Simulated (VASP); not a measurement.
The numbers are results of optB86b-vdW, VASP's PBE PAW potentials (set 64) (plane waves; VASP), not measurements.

A VASP calculation is set up with these files.

### INCAR
```
! general
SYSTEM    =  MnAs
PREC      =  Accurate
ENCUT     =  520
LREAL     =  .FALSE.
LASPH     =  .TRUE.

! electronic loop
EDIFF     =  1E-6
NELM      =  100
ALGO      =  Normal
LMAXMIX   =  4

! smearing
ISMEAR    =  1
SIGMA     =  0.1

! functional
GGA       =  MK
LUSE_VDW  =  .TRUE.
AGGAC     =  0.0
PARAM1    =  0.1234
PARAM2    =  1.0

! spin
ISPIN     =  2
MAGMOM    =  2*3.6 2*0.0

! ions
IBRION    =  2
NSW       =  60
ISIF      =  3
EDIFFG    =  -0.02

! output
LWAVE     =  .FALSE.
LCHARG    =  .FALSE.
LORBIT    =  10
```

**KPOINTS**
```
kpoints
0
G
  9 9 5
```

File POSCAR:
```
MnAs
1
    1.7860958704    -3.0936083525    -0.0000000000
    1.7860958704     3.0936083525     0.0000000000
   -0.0000000000    -0.0000000000     5.3922245450
Mn As
2 2
Direct
  0.0000000000   0.0000000000   0.5000000000
  0.0000000000   0.0000000000   0.0000000000
  0.3333330000   0.6666670000   0.2500000000
  0.6666670000   0.3333330000   0.7500000000
```

POTCAR, in this order: Mn_pv As (PBE.64 set). Program: vasp_std.

The run wrote:

File OUTCAR:
```
 ion  position               nearest neighbor table
   1  0.000  0.000  0.500-   3 2.46   4 2.46   4 2.46   3 2.46   4 2.46   3 2.46   2 2.70   2 2.70
  LATTYP: Found a hexagonal cell.
 ALAT       =     3.5721913578
 C/A-ratio  =     1.5095004732
 Subroutine PRICEL returns:
 Original cell was already a primitive cell.
 Subroutine GETGRP returns: Found 24 space group operations
The static configuration has the point symmetry D_3d.
 The point group associated with its full space group is D_6h.
The dynamic configuration has the point symmetry D_3d.
The overall configuration has the point symmetry D_3d.
 Subroutine INISYM returns: Found 24 space group operations
 Subroutine IBZKPT returns following result:
 Found     36 irreducible k-points:

 Following reciprocal coordinates:
            Coordinates               Weight
  0.000000  0.000000  0.000000      1.000000
  0.111111 -0.000000  0.000000      6.000000
  0.222222 -0.000000  0.000000      6.000000
  0.333333  0.000000  0.000000      6.000000
  0.444444 -0.000000  0.000000      6.000000
  0.111111  0.111111  0.000000      6.000000
  0.222222  0.111111  0.000000     12.000000
  0.333333  0.111111  0.000000     12.000000
  0.444444  0.111111  0.000000      6.000000
  0.222222  0.222222  0.000000      6.000000
  0.333333  0.222222  0.000000     12.000000
  0.333333  0.333333  0.000000      2.000000
  0.000000  0.000000  0.200000      2.000000
  0.111111 -0.000000  0.200000     12.000000
  0.222222 -0.000000  0.200000     12.000000
  0.333333  0.000000  0.200000     12.000000
  0.444444 -0.000000  0.200000     12.000000
  0.111111  0.111111  0.200000     12.000000
  0.222222  0.111111  0.200000     24.000000
  0.333333  0.111111  0.200000     24.000000
  0.444444  0.111111  0.200000     12.000000
  0.222222  0.222222  0.200000     12.000000
...
```

### OSZICAR
```
       N       E                     dE             d eps       ncg     rms          rms(c)
DAV:   1     0.362882956006E+03    0.36288E+03   -0.19700E+04  3864   0.152E+03
DAV:   2    -0.409597219061E+00   -0.36329E+03   -0.34904E+03  3760   0.427E+02
DAV:   3    -0.209075071059E+02   -0.20498E+02   -0.19891E+02  4356   0.109E+02
DAV:   4    -0.213353132512E+02   -0.42781E+00   -0.42602E+00  4040   0.152E+01
DAV:   5    -0.213409091835E+02   -0.55959E-02   -0.55946E-02  4248   0.197E+00    0.199E+01
DAV:   6    -0.219239398935E+02   -0.58303E+00   -0.30948E+01  3938   0.595E+01    0.184E+01
DAV:   7    -0.191074910654E+02    0.28164E+01   -0.13388E+01  3890   0.416E+01    0.538E+00
DAV:   8    -0.191009015453E+02    0.65895E-02   -0.77225E-01  3972   0.535E+00    0.243E+00
DAV:   9    -0.190873883373E+02    0.13513E-01   -0.74723E-02  4026   0.264E+00    0.846E-01
DAV:  10    -0.190882068977E+02   -0.81856E-03   -0.76505E-03  3946   0.693E-01    0.322E-01
DAV:  11    -0.190885549482E+02   -0.34805E-03   -0.87090E-04  4210   0.250E-01    0.114E-01
DAV:  12    -0.190885591413E+02   -0.41931E-05   -0.19156E-04  4026   0.126E-01    0.433E-02
DAV:  13    -0.190885671736E+02   -0.80323E-05   -0.24259E-05  3992   0.373E-02    0.144E-02
DAV:  14    -0.190885696606E+02   -0.24871E-05   -0.29546E-06  3678   0.139E-02    0.534E-03
DAV:  15    -0.190885695666E+02    0.94072E-07   -0.52819E-07  2082   0.566E-03
   1 F= -.19088570E+02 E0= -.19088564E+02  d E =-.190886E+02  mag=     4.8269
       N       E                     dE             d eps       ncg     rms          rms(c)
DAV:   1    -0.198654216077E+02   -0.77685E+00   -0.85595E+00  3878   0.354E+01    0.875E+00
DAV:   2    -0.202222897189E+02   -0.35687E+00   -0.10533E+01  3924   0.362E+01    0.105E+01
DAV:   3    -0.191187894351E+02    0.11035E+01   -0.25922E+00  3906   0.179E+01    0.136E+00
DAV:   4    -0.191106639408E+02    0.81255E-02   -0.12274E-01  3908   0.217E+00    0.935E-01
DAV:   5    -0.191044264501E+02    0.62375E-02   -0.42457E-02  4114   0.147E+00    0.432E-01
DAV:   6    -0.191045454850E+02   -0.11903E-03   -0.12537E-03  3896   0.276E-01    0.272E-01
DAV:   7    -0.191045595237E+02   -0.14039E-04   -0.53917E-04  4348   0.144E-01    0.736E-02
DAV:   8    -0.191045806552E+02   -0.21131E-04   -0.48679E-05  3984   0.500E-02    0.212E-02
DAV:   9    -0.191045827444E+02   -0.20892E-05   -0.36402E-06  4012   0.141E-02    0.631E-03
DAV:  10    -0.191045819759E+02    0.76853E-06   -0.48029E-07  2022   0.506E-03
   2 F= -.19104582E+02 E0= -.19104452E+02  d E =-.160124E-01  mag=     5.3334
       N       E                     dE             d eps       ncg     rms          rms(c)
DAV:   1    -0.194746328365E+02   -0.37005E+00   -0.42212E+00  3874   0.245E+01    0.604E+00
DAV:   2    -0.195972497194E+02   -0.12262E+00   -0.47378E+00  3918   0.245E+01    0.741E+00
DAV:   3    -0.191114859551E+02    0.48576E+00   -0.11811E+00  3908   0.122E+01    0.832E-01
DAV:   4    -0.191062639309E+02    0.52220E-02   -0.54035E-02  3896   0.138E+00    0.584E-01
DAV:   5    -0.191026212467E+02    0.36427E-02   -0.16346E-02  4100   0.992E-01    0.215E-01
DAV:   6    -0.191026011413E+02    0.20105E-04   -0.56575E-04  4022   0.174E-01    0.115E-01
DAV:   7    -0.191025909478E+02    0.10193E-04   -0.29129E-04  4138   0.994E-02    0.512E-02
DAV:   8    -0.191026005919E+02   -0.96441E-05   -0.43160E-05  3960   0.445E-02    0.184E-02
DAV:   9    -0.191026056164E+02   -0.50245E-05   -0.36879E-06  3892   0.107E-02    0.543E-03
DAV:  10    -0.191026060870E+02   -0.47052E-06   -0.43643E-07  2012   0.612E-03
   3 F= -.19102606E+02 E0= -.19102887E+02  d E =-.140365E-01  mag=     5.4917
       N       E                     dE             d eps       ncg     rms          rms(c)
DAV:   1    -0.192581170625E+02   -0.15551E+00   -0.17646E+00  3890   0.158E+01    0.381E+00
DAV:   2    -0.192739461695E+02   -0.15829E-01   -0.15736E+00  3912   0.145E+01    0.442E+00
DAV:   3    -0.191086332451E+02    0.16531E+00   -0.47944E-01  3892   0.797E+00    0.652E-01
DAV:   4    -0.191069571792E+02    0.16761E-02   -0.20288E-02  3810   0.664E-01    0.371E-01
DAV:   5    -0.191056437390E+02    0.13134E-02   -0.49183E-03  4078   0.688E-01    0.120E-01
DAV:   6    -0.191056446653E+02   -0.92634E-06   -0.31774E-04  3932   0.182E-01    0.715E-02
DAV:   7    -0.191056245503E+02    0.20115E-04   -0.31358E-05  4206   0.513E-02    0.289E-02
DAV:   8    -0.191056245457E+02    0.46412E-08   -0.45471E-06  3762   0.163E-02
   4 F= -.19105625E+02 E0= -.19105817E+02  d E =-.170550E-01  mag=     5.4093
```

File OUTCAR:
```
------------------------ aborting loop because EDIFF is reached ----------------------------------------
  FORCE on cell =-STRESS in cart. coord.  units (eV):
  Direction    XX          YY          ZZ          XY          YZ          ZX
  --------------------------------------------------------------------------------------
  Total        0.0708447      0.0708447      0.0534772      0.0000000      0.0000000      0.0000000
  in kB        1.8355009      1.8355003      1.3855309      0.0000000      0.0000000      0.0000000
  external PRESSURE =       1.6855107 kB  Pullay stress =       0.0000000 kB
  volume of cell :       61.84
      direct lattice vectors                 reciprocal lattice vectors
     1.811958325 -3.138403418  0.000000000     0.275944536 -0.159316676 -0.000000000
     1.811958325  3.138403418 -0.000000000     0.275944536  0.159316676  0.000000000
     0.000000000 -0.000000000  5.437213468    -0.000000000  0.000000000  0.183917738
 POSITION                                       TOTAL-FORCE (eV/Angst)
 -----------------------------------------------------------------------------------
      0.00000     -0.00000      2.71861         0.000000     -0.000000     -0.000000
      0.00000     -0.00000      0.00000         0.000000     -0.000000     -0.000000
      1.81196      1.04614      1.35930         0.000000      0.000000     -0.000000
      1.81196     -1.04614      4.07791        -0.000000     -0.000000      0.000000
 -----------------------------------------------------------------------------------
    total drift:                                0.000000      0.000000      0.000000
  FREE ENERGIE OF THE ION-ELECTRON SYSTEM (eV)
  ---------------------------------------------------
  free  energy   TOTEN  =       -19.1056245457 eV

  energy  without entropy=      -19.1062027474  energy(sigma->0) =      -19.10581728

 total charge

# of ion       s       p       d       tot
------------------------------------------
    1        0.300   6.283   5.161  11.744
    2        0.300   6.283   5.161  11.744
    3        1.218   1.553   0.067   2.838
    4        1.218   1.553   0.067   2.838
--------------------------------------------------
tot          3.036  15.671  10.456  29.163

 magnetization (x)

# of ion       s       p       d       tot
------------------------------------------
    1        0.027   0.024   2.690   2.741
    2        0.027   0.024   2.690   2.741
    3       -0.000  -0.104   0.008  -0.097
    4       -0.000  -0.104   0.008  -0.097
--------------------------------------------------
tot          0.054  -0.161   5.396   5.289

 reached required accuracy - stopping structural energy minimisation
```
(Selected blocks of OUTCAR.)

File CONTCAR:
```
MnAs
   1.00000000000000
     1.8119583246929787   -3.1384034181339153    0.0000000000000000
     1.8119583246929787    3.1384034181339153   -0.0000000000000000
     0.0000000000000000   -0.0000000000000000    5.4372134681732733
  Mn              As
     2     2
Direct
     0.0000000000000000    0.0000000000000000    0.5000000000000000
     0.0000000000000000    0.0000000000000000    0.0000000000000000
     0.3333330000000032    0.6666669999999968    0.2500000000000000
     0.6666669999999968    0.3333330000000032    0.7500000000000000
```

Energy and stress use the plane-wave basis of the starting cell. The moments were started parallel, and other spin orders were not tried in this run.

The compound is MnAs in the NiAs type structure. This run relaxes it. Symmetry was kept, so distortions that lower it aren't found. The start is the result of an earlier pass.
